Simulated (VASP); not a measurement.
Calculation: PBEsol GGA, VASP's PBE PAW potentials (set 64) (plane waves; VASP 6.6.1).

VASP ran on this input.

### POSCAR
```
HfSi
1
    4.5443793196     0.0000000000     0.0000000000
   -2.2721896598     3.9355481738    -0.0000000000
    0.0000000000     0.0000000000     5.1938294773
Hf Si
2 2
Direct
  0.3333330000   0.6666670000   0.9375310412
  0.6666670000   0.3333330000   0.4375310412
  0.3333330000   0.6666670000   0.4374689588
  0.6666670000   0.3333330000   0.9374689588
```

**INCAR**
```
SYSTEM = HfSi
PREC = Accurate
ENCUT = 400
EDIFF = 1E-7
NELM = 100
ALGO = Normal
LREAL = .FALSE.
LASPH = .TRUE.
ISMEAR = 0
SIGMA = 0.05
GGA = PS
LMAXMIX = 6
LWAVE = .FALSE.
LCHARG = .FALSE.
LORBIT = 11
ICHARG = 11
```

### KPOINTS
```
k-points along high-symmetry lines
10
Line-mode
Reciprocal
  0.000000   0.000000   0.000000 ! GAMMA
  0.500000   0.000000   0.000000 ! M

  0.500000   0.000000   0.000000 ! M
  0.333333   0.333333   0.000000 ! K

  0.333333   0.333333   0.000000 ! K
  0.000000   0.000000   0.000000 ! GAMMA

  0.000000   0.000000   0.000000 ! GAMMA
  0.000000   0.000000   0.500000 ! A

  0.000000   0.000000   0.500000 ! A
  0.500000   0.000000   0.500000 ! L

  0.500000   0.000000   0.500000 ! L
  0.333333   0.333333   0.500000 ! H

  0.333333   0.333333   0.500000 ! H
  0.000000   0.000000   0.500000 ! A

  0.500000   0.000000   0.500000 ! L
  0.500000   0.000000   0.000000 ! M

  0.333333   0.333333   0.500000 ! H
  0.333333   0.333333   0.000000 ! K
```

POTCAR, in this order: Hf_pv Si (PBE.64 set). Program: vasp_std. Read from the step before: CHGCAR.

Output

File OSZICAR:
```
       N       E                     dE             d eps       ncg     rms          rms(c)
DAV:   1     0.745337509943E+02    0.74534E+02   -0.13109E+04  3600   0.113E+03
DAV:   2    -0.280959879445E+02   -0.10263E+03   -0.10040E+03  4122   0.250E+02
DAV:   3    -0.328963712740E+02   -0.48004E+01   -0.46862E+01  4498   0.381E+01
DAV:   4    -0.329849698236E+02   -0.88599E-01   -0.88215E-01  4300   0.589E+00
DAV:   5    -0.329866938638E+02   -0.17240E-02   -0.17213E-02  4540   0.731E-01
DAV:   6    -0.329867269623E+02   -0.33098E-04   -0.33092E-04  4282   0.115E-01
DAV:   7    -0.329867282709E+02   -0.13087E-05   -0.13090E-05  4598   0.175E-02
DAV:   8    -0.329867283213E+02   -0.50338E-07   -0.49877E-07  4298   0.315E-03
   1 F= -.32986728E+02 E0= -.32985465E+02  d E =-.252616E-02
```

### OUTCAR
```
 val. band max:        3.9923149337   @ k =   0.1667   0.0000   0.0000

 cond. band min:       4.0211408173   @ k =   0.3333   0.3333   0.0000



 k-point     1 :       0.0000    0.0000    0.0000
  band No.  band energies     occupation
      1     -26.6595      2.00000
      2     -26.6595      2.00000
      3     -26.6027      2.00000
      4     -26.6027      2.00000
      5     -26.4920      2.00000
      6     -26.3546      2.00000
      7      -5.2869      2.00000
      8      -2.8474      2.00000
      9       2.0870      2.00000
     10       2.1247      2.00000
     11       2.1247      2.00000
     12       2.4240      2.00000
     13       2.4240      2.00000
     14       4.1888      0.00000
     15       4.1889      0.00000
     16       5.1260      0.00000
     17       6.6895      0.00000
     18       6.8748      0.00000

 k-point     2 :       0.0556    0.0000    0.0000
  band No.  band energies     occupation
      1     -26.6599      2.00000
      2     -26.6597      2.00000
      3     -26.6034      2.00000
      4     -26.6025      2.00000
      5     -26.4910      2.00000
      6     -26.3555      2.00000
      7      -5.2599      2.00000
      8      -2.8400      2.00000
      9       2.0804      2.00000
     10       2.0890      2.00000
     11       2.1288      2.00000
     12       2.3844      2.00000
     13       2.4688      2.00000
     14       4.1331      0.00018
     15       4.1631      0.00000
     16       5.1854      0.00000
     17       6.7349      0.00000
     18       7.0230      0.00000

 k-point     3 :       0.1111    0.0000    0.0000
  band No.  band energies     occupation
      1     -26.6610      2.00000
      2     -26.6603      2.00000
      3     -26.6056      2.00000
      4     -26.6020      2.00000
      5     -26.4882      2.00000
      6     -26.3581      2.00000
      7      -5.1800      2.00000
      8      -2.8206      2.00000
      9       1.9482      2.00000
     10       2.0959      2.00000
...
```

The density is held fixed in this step, so its total energy and stress have no physical meaning. This cell is a metal: the printed band maximum and minimum are only the nearest filled and empty levels at the k-points of this path, not the edges of a gap. Unless said otherwise, spin-orbit coupling is left out, though it shifts the bands of the heavy elements here.

The structure was generated: HfSi was put into the wurtzite type (P6_3mc), which need not be its known phase. It was relaxed first, which changed the volume by -36 %. The relaxed cell has space group P6_3/mmc.
